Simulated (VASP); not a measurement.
Input of a VASP 6.6.1 run:

POSCAR

```
CaTlSnH
1.0
    2.2844444500      3.9039164600     -0.0539078900
   -2.2669205400      3.8937988800     -0.0226091400
   -0.0354579500     -0.0500470600      5.1457937400
H Sn Tl Ca
1 1 1 1
Direct
    0.6695840000      0.6677680000      0.9642940000
    0.3450130000      0.3187510000      0.4465770000
    0.6563880000      0.6838200000      0.6244430000
    0.0181650000      0.9905370000      0.9966680000
```

File INCAR.step1:

```
ALGO = Normal
EDIFF = 1E-4
ENCUT = 520
GGA = PE
ISMEAR = -5
LASPH = True
LCHARG = False
LREAL = False
LWAVE = True
NELM = 100
PREC = Accurate
SIGMA = 0.1
```

The input INCAR.step2:

```
ALGO = Normal
EDIFF = 1E-6
ENCUT = 520
ISIF = 2
ISMEAR = -1
ISTART = 1
LASPH = True
LCHARG = False
LMIXTAU = True
LORBIT = 11
LREAL = False
LWAVE = False
METAGGA = R2SCAN
NELM = 100
PREC = Accurate
SIGMA = 0.1
```

Contents of KPOINTS:

```
Automatic mesh
0
Gamma
  5 5 4
  0.5 0.5 0
```

Potentials or basis: VASP PAW PBE potentials, release 64 (H, Sn_d, Tl_d, Ca_sv).

Launch:

```bash
$ cat potpaw_PBE.64/H/POTCAR potpaw_PBE.64/Sn_d/POTCAR potpaw_PBE.64/Tl_d/POTCAR potpaw_PBE.64/Ca_sv/POTCAR > POTCAR
$ cp INCAR.step1 INCAR
$ mpirun -np 1 vasp_std > vasp.out
$ cp INCAR.step2 INCAR
$ mpirun -np 1 vasp_std > vasp.out
```

(1) What does it give for the pressure?

(2) Predict the band gap on the k mesh.

(3) Predict the largest force.

Results:

(1) 4.3 GPa.

(2) 0.70 eV, indirect (least direct gap 1.25 eV).

(3) 1.627 eV/Å.

Caveat: the PAW data sets were made with another functional, which shifts forces and pressure a little; spin-orbit coupling is left out, which as a rule narrows the gap of such compounds by several tenths of an eV.

Time and hardware: the r2SCAN single point behind this (4 atoms in its input) took 3.9 min (wall time) on one MPI rank of AMD EPYC 9R45 (Zen 5). The host was shared with other jobs.
